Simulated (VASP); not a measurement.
## Which magnetic order does free-standing square Fe monolayer, spacing 2.394 A take?

Wanted: the lowest of several collinear orders of free-standing square Fe monolayer, spacing 2.394 A.

Method: PBE, DFT+U (Fe d 4 eV), spin-polarised from a ferromagnetic start; plane waves and PAW (Fe), in the first sound run; inputs show where later runs differ, in VASP 6.6.1.

This is a report of a sequence of runs, with most program output left out.

## (1) Set-up

The cell holds 4 atoms: 4 Fe. Its edges and angles: a = 4.788 Å, b = 4.788 Å, c = 14.000 Å, α = 90.0°, β = 90.0°, γ = 90.0°. It derives from Fe (free-standing square Fe monolayer, spacing 2.394 A), repeated 2×2×1. model lattice. Vacuum lies along c.

Structure file:

```cif
data_structure
_symmetry_space_group_name_H-M 'P 1'
_symmetry_Int_Tables_number 1
_cell_length_a 4.7880
_cell_length_b 4.7880
_cell_length_c 14.0000
_cell_angle_alpha 90.000
_cell_angle_beta 90.000
_cell_angle_gamma 90.000
_cell_volume 320.95
loop_
_atom_site_label
_atom_site_type_symbol
_atom_site_fract_x
_atom_site_fract_y
_atom_site_fract_z
_atom_site_occupancy
Fe1 Fe 0.00000 0.00000 0.50000 1
Fe2 Fe 0.00000 0.50000 0.50000 1
Fe3 Fe 0.50000 0.00000 0.50000 1
Fe4 Fe 0.50000 0.50000 0.50000 1
```

## (2) Relax in the ferromagnetic state

All later runs share one geometry, relaxed here from a start with parallel moments.

Contents of INCAR:

```
SYSTEM = Fe
PREC = Normal
ENCUT = 350
EDIFF = 1E-05
NELM = 120
ISMEAR = 1
SIGMA = 0.05
LREAL = .FALSE.
ALGO = Normal
GGA = PE
NBANDS = 31
ISPIN = 2
MAGMOM = 3 3 3 3
LDAU = .TRUE.
LDAUTYPE = 2
LDAUL = 2
LDAUU = 4
LDAUJ = 0
LDAUPRINT = 1
LASPH = .TRUE.
LMAXMIX = 4
LORBIT = 11
LWAVE = .FALSE.
LCHARG = .FALSE.
KPAR = 2
IBRION = 2
NSW = 30
ISIF = 2
EDIFFG = -0.02
POTIM = 0.4
MAXMIX = 40
```

Contents of POSCAR:

```
Fe
1.0
    4.7880000000      0.0000000000      0.0000000000
    0.0000000000      4.7880000000      0.0000000000
    0.0000000000      0.0000000000     14.0000000000
Fe
4
Direct
    0.0000000000      0.0000000000      0.5000000000
    0.0000000000      0.5000000000      0.5000000000
    0.5000000000      0.0000000000      0.5000000000
    0.5000000000      0.5000000000      0.5000000000
```

Contents of KPOINTS:

```
Automatic mesh
0
Gamma
5 5 1
0 0 0
```

PAW data sets: Fe (PBE family, release 64).

Command:

```sh
mpirun -np 2 vasp_std
```

Elapsed: 33 s, on 2 MPI ranks of Intel Xeon Platinum 8259CL at 2.50GHz (Skylake/Cascade Lake), shared host; peak memory 0.46 GiB; 64 s of CPU time.

The magnetic state follows from one typed start and may not be the lowest. A U on the itinerant d states of such a compound is hard to justify; it moves the bands at the Fermi level and favours large moments. The run keeps the 16 symmetry operations of its start, so it cannot find a distortion of lower symmetry.

The forces vanish from the start, and no atom moves.

This step gave:

| Quantity | Value |
| --- | --- |
| electronic cycles | 23 |
| electrons | 32 |
| free energy (TOTEN) | -15.49 eV |
| energy at zero smearing | -15.49 eV |
| Fermi energy | -2.755 eV |
| moment of the cell, from the last line of the log | 12.64 μB |
| metallic | yes |

Spin moment in the PAW sphere by atom:

```csv
atom,spin moment in the PAW sphere (μB)
Fe1,3.28
Fe2,3.28
Fe3,3.28
Fe4,3.28
```

The start already met the threshold, so nothing moved.

## (3) Magnetic order, start order fm, signs ++++

This step: PBE, DFT+U (Fe d 4 eV), spin-polarised, from parallel moments; plane waves and PAW (Fe) (VASP 6.6.1).

Each run starts from other signs of the moments at the same geometry and cutoff; gentle mixing helps it keep them. Any wave vector in a name is a fraction of the reciprocal vectors of the first cell as typed.

Contents of INCAR:

```
SYSTEM = Fe
PREC = Normal
ENCUT = 350
EDIFF = 1E-06
NELM = 150
ISMEAR = 1
SIGMA = 0.05
LREAL = .FALSE.
ALGO = Normal
GGA = PE
NBANDS = 30
ISPIN = 2
MAGMOM = 3 3 3 3
LDAU = .TRUE.
LDAUTYPE = 2
LDAUL = 2
LDAUU = 4
LDAUJ = 0
LDAUPRINT = 1
LASPH = .TRUE.
LMAXMIX = 4
LORBIT = 11
LWAVE = .FALSE.
LCHARG = .TRUE.
KPAR = 2
AMIX = 0.2
BMIX = 1E-04
AMIX_MAG = 0.8
BMIX_MAG = 1E-04
```

POSCAR is that of step 2.

KPOINTS is that of step 2.

Command:

```sh
mpirun -np 2 vasp_std
```

Run time: 28 s. Hardware: 2 MPI ranks; peak memory 0.45 GiB; 53 s of CPU time.

Numbers from this step:

- electronic cycles: 18

Spin density in the ca plane at fractional y = 0.000, with atoms of Fe within 0.2 Å of it.

Ten even steps from '0' (0.0 e/Å³) to '9' (4.5 e/Å³), each cell a mean:
```
0000000000000000002574100000000000000000
0000000000000000000110000000000000000000
0000000000000000000000000000000000000000
0000000000000000000000000000000000000000
0000000000000000000110000000000000000000
0000000000000000002574100000000000000000
0000000000000000002795100000000000000000
0000000000000000001332000000000000000000
0000000000000000000000000000000000000000
0000000000000000000000000000000000000000
0000000000000000000000000000000000000000
0000000000000000001342000000000000000000
0000000000000000002895100000000000000000
```
Columns run along c (14.0 Å), rows up along a (4.8 Å). Atoms in or near the plane, at fractional coordinates: Fe at (0.50, 0.00), Fe at (0.50, 0.50).

Valence density in the ca plane at fractional y = 0.000, with atoms of Fe within 0.2 Å of it. It is the smooth field of the valence electrons, not physical close to the nuclei.

Values in e/Å³, 7 rows by 16 columns, each cell a mean:
```
0.0 0.0 0.0 0.0 0.0 0.0 0.1 1.6 2.5 0.1 0.0 0.0 0.0 0.0 0.0 0.0
0.0 0.0 0.0 0.0 0.0 0.0 0.1 0.3 0.4 0.1 0.0 0.0 0.0 0.0 0.0 0.0
0.0 0.0 0.0 0.0 0.0 0.0 0.1 1.1 1.8 0.1 0.0 0.0 0.0 0.0 0.0 0.0
0.0 0.0 0.0 0.0 0.0 0.0 0.1 2.6 4.2 0.1 0.0 0.0 0.0 0.0 0.0 0.0
0.0 0.0 0.0 0.0 0.0 0.0 0.1 0.6 0.9 0.1 0.0 0.0 0.0 0.0 0.0 0.0
0.0 0.0 0.0 0.0 0.0 0.0 0.1 0.4 0.6 0.1 0.0 0.0 0.0 0.0 0.0 0.0
0.0 0.0 0.0 0.0 0.0 0.0 0.1 2.3 3.7 0.1 0.0 0.0 0.0 0.0 0.0 0.0
```
Columns run along c (14.0 Å), rows up along a (4.8 Å). Atoms in or near the plane, at fractional coordinates: Fe at (0.50, 0.00), Fe at (0.50, 0.50).

The largest moment at the end is 3.28 μB, and the moments of the cell sum to 12.64 μB.

## (4) Magnetic order, start order AFM 1, signs +--+

This step: PBE, DFT+U (Fe d 4 eV), spin-polarised, from moments of both signs; plane waves and PAW (Fe) (VASP 6.6.1).

Edit INCAR of step 3 so:

```diff
@@ -12,3 +12,3 @@
 ISPIN = 2
-MAGMOM = 3 3 3 3
+MAGMOM = 3 -3 -3 3
 LDAU = .TRUE.
```

POSCAR is that of step 3.

KPOINTS is that of step 3.

Command:

```sh
mpirun -np 2 vasp_std
```

The job ended after 30 s (2 MPI ranks; peak memory 0.45 GiB).

This step gave:

| Quantity | Value |
| --- | --- |
| electronic cycles | 19 |
| free energy (TOTEN) | -15.08 eV |
| energy at zero smearing | -15.08 eV |
| Fermi energy | -2.803 eV |

Spin moment in the PAW sphere by atom:

```csv
atom,spin moment in the PAW sphere (μB)
Fe1,3.50
Fe2,-3.50
Fe3,-3.50
Fe4,3.50
```

Spin density in the ca plane at fractional y = 0.000, with atoms of Fe within 0.2 Å of it.

Ten even steps from '0' (-4.4 e/Å³) to '9' (4.4 e/Å³), each cell a mean:
```
4444444444444444556787555444444444444444
4444444444444444555555554444444444444444
4444444444444444455555544444444444444444
4444444444444444444444444444444444444444
4444444444444444444444444444444444444444
4444444444444444443212444444444444444444
4444444444444444443002444444444444444444
4444444444444444444333444444444444444444
4444444444444444444444444444444444444444
4444444444444444444444444444444444444444
4444444444444444555555554444444444444444
4444444444444444555666555444444444444444
4444444444444444556997555444444444444444
```
Columns run along c (14.0 Å), rows up along a (4.8 Å). Atoms in or near the plane, at fractional coordinates: Fe at (0.50, 0.00), Fe at (0.50, 0.50).

Valence density in the ca plane at fractional y = 0.000, with atoms of Fe within 0.2 Å of it. It is the smooth field of the valence electrons, not physical close to the nuclei.

Ten steps, logarithmic in the rise over the least value, from '0' (0.0 e/Å³) to '9' (7.4 e/Å³), each cell a mean:
```
0000000000000000136897421000000000000000
0000000000000000124675321000000000000000
0000000000000000123443211000000000000000
0000000000000000123443211000000000000000
0000000000000000124675321000000000000000
0000000000000000136897421000000000000000
0000000000000000136998521000000000000000
0000000000000000125787421000000000000000
0000000000000000123554311000000000000000
0000000000000000123343211000000000000000
0000000000000000123554311000000000000000
0000000000000000125787421000000000000000
0000000000000000136998521000000000000000
```
Columns run along c (14.0 Å), rows up along a (4.8 Å). Atoms in or near the plane, at fractional coordinates: Fe at (0.50, 0.00), Fe at (0.50, 0.50).

The largest moment at the end is 3.50 μB, and the moments of the cell sum to 0.00 μB.

## (5) Magnetic order, start order AFM 2, signs ++--

Edit INCAR of step 4 so:

```diff
@@ -12,3 +12,3 @@
 ISPIN = 2
-MAGMOM = 3 -3 -3 3
+MAGMOM = 3 3 -3 -3
 LDAU = .TRUE.
@@ -23,3 +23,3 @@
 LWAVE = .FALSE.
-LCHARG = .TRUE.
+LCHARG = .FALSE.
 KPAR = 2
```

POSCAR is that of step 4.

KPOINTS is that of step 4.

Command:

```sh
mpirun -np 2 vasp_std
```

It took 56 s on 2 MPI ranks; peak memory 0.49 GiB.

Spin moment in the PAW sphere by atom:

```csv
atom,spin moment in the PAW sphere (μB)
Fe1,3.18
Fe2,3.18
Fe3,-3.18
Fe4,-3.18
```

The largest moment at the end is 3.18 μB, and the moments of the cell sum to 0.00 μB.

## (6) Magnetic order, start order ferri 3, signs +++-

Edit INCAR of step 5 so:

```diff
@@ -12,3 +12,3 @@
 ISPIN = 2
-MAGMOM = 3 3 -3 -3
+MAGMOM = 3 3 3 -3
 LDAU = .TRUE.
```

POSCAR is that of step 5.

KPOINTS is that of step 5.

Command:

```sh
mpirun -np 2 vasp_std
```

Wall time 58 s (2 MPI ranks); peak memory 0.47 GiB; 1.9 min of CPU time.

Spin moment in the PAW sphere by atom:

```csv
atom,spin moment in the PAW sphere (μB)
Fe1,3.48
Fe2,3.11
Fe3,3.11
Fe4,-3.65
```

The largest moment at the end is 3.65 μB, and the moments of the cell sum to 5.83 μB.

## (7) Side by side

Times are for 2 MPI ranks of Intel Xeon Platinum 8259CL at 2.50GHz (Skylake/Cascade Lake), shared host. The runs compared:

```csv
no.,start order,energy at zero smearing (eV),"moment of the cell, from the last line of the log (μB)",time,memory (GiB)
1,fm,-15.49,12.64,28 s,0.45
2,afm 1,-15.08,0,30 s,0.45
3,afm 2,-15.89,0,56 s,0.49
4,ferri 3,-15.52,5.832,58 s,0.47
```

## (8) No spin polarisation

This step: PBE, DFT+U (Fe d 4 eV), no spin polarisation; plane waves and PAW (Fe) (VASP 6.6.1).

A run without spin shows what magnetism as such gains.

Edit INCAR of step 6 so:

```diff
@@ -10,5 +10,3 @@
 GGA = PE
-NBANDS = 30
-ISPIN = 2
-MAGMOM = 3 3 3 -3
+NBANDS = 22
 LDAU = .TRUE.
```

POSCAR is that of step 6.

KPOINTS is that of step 6.

Command:

```sh
mpirun -np 2 vasp_std
```

Wall time 16 s (2 MPI ranks); peak memory 0.37 GiB; 31 s of CPU time.

This run has no spin polarisation, although Fe can carry a moment. A U on the itinerant d states of such a compound is hard to justify; it moves the bands at the Fermi level.

Numbers from this step:

| Property | Result |
| --- | --- |
| electronic cycles | 26 |
| free energy (TOTEN) | -4.596 eV |
| energy at zero smearing | -4.595 eV |
| Fermi energy | -3.780 eV |

Energy at zero smearing: -4.59485 eV.

## (9) Summary

This step: collinear magnetic orders, PBE, DFT+U (Fe d 4 eV); plane waves and PAW (VASP 6.6.1).

This step runs nothing: it gathers the runs above.

Numbers from this step:

```yaml
mean_moment_in_the_lowest_run: 3.182 μB
nearest_neighbour_exchange: 25.86 meV
```

Orders, by row:

```csv
order,signs,energy above the lowest (meV/magnetic atom),total moment (μB),mean moment on carriers (μB),gap on the mesh (eV),"signs at the end, of the atoms given a moment"
fm,++++,100,12.64,3.279,0,++++
afm 1,+--+,203.5,0,3.499,0,+--+
afm 2,++--,0,0,3.182,0,++--
ferri 3,+++-,93.46,5.831,3.34,0,+++-
nm,,2824,0,0,0,-
```

E = E0 - sum over pairs, each once, of J e_i.e_j with unit vectors; J > 0 favours parallel moments; fitted to the orders that kept their signs. Exchange, by row:

```csv
pair,distance in the start cell (Å),J (meV)
Fe-Fe,2.39,25.86
Fe-Fe,3.39,-37.13
```

## (10) What came out

```json
{"mean moment in the lowest run": "3.18 μB", "nearest-neighbour exchange": "25.9 meV"}
```

The lowest run started as afm 2 and holds 3.18 μB on average over the atoms that were given a moment; the next state, from ferri 3, lies 93.5 meV a magnetic atom higher. It ends with the signs ++-- and a net moment of 0.00 μB a cell: opposed moments that cancel. The fit leaves 7.50 meV a magnetic atom unexplained; farther shells are lumped into these constants. On this k mesh the moments and energy differences of a metal are not converged, and no denser mesh was tried, so the order found is tentative. Only these collinear orders were tried, and their comparison leaves spin-orbit coupling out. U on a cell of metallic elements alone is a test of sensitivity more than a model of the material.

[Lines on the potential files, build, host, timing and source positions are cut from VASP's logs without a mark.]

[Logs are printed without paths, hosts, clocks, repeated set-up lines and the standing remarks that a program may print on its own settings, such as how far it seeks lower states.]

[Hosts, paths, dates, database ids (printed as entryN), source tags and the programs' standing remarks are cut or masked in the printed files.]

[Runs that stopped without an error message from VASP are left out.]

[In band tables of VASP the shares of atoms and orbitals are scaled to a sum of 1 inside the atoms' spheres.]
